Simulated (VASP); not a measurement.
Given:

```xyz
2
Lattice="0.0000 2.9687 2.9687 2.9687 0.0000 2.9687 2.9687 2.9687 0.0000" Properties=species:S:1:pos:R:3 pbc="T T T"
Hg     0.0000     0.0000     0.0000
S      1.4843     1.4843     1.4843
```

Calculation: r2SCAN meta-GGA, VASP's PBE PAW potentials (set 64) (plane waves; VASP). Settings: 520 eV cut-off, 12×12×12 Γ-centred mesh, tetrahedra with Blöchl corrections, potentials Hg S.

Give the energies of bands 2 to 11 at the high-symmetry points, in eV from the Fermi level.

```tsv
band	Γ	X	U	L	W
2	-7.10	-6.91	-6.83	-6.90	-6.75
3	-7.10	-6.50	-6.61	-6.90	-6.63
4	-7.10	-6.50	-6.41	-6.16	-6.32
5	-6.22	-6.08	-6.15	-6.16	-6.28
6	-6.22	-5.82	-5.62	-5.85	-5.51
7	-0.23	-4.77	-4.99	-5.34	-5.03
8	0.00	-2.23	-2.76	-0.93	-2.67
9	0.00	-2.23	-1.81	-0.93	-2.26
10	0.00	3.42	3.56	1.86	4.03
11	6.52	3.78	5.05	7.21	5.63
```

It has no gap at this level: it comes out as a metal or semimetal.

The compound is HgS in the zinc blende structure, metacinnabar; cinnabar is the stable form. It was relaxed first.
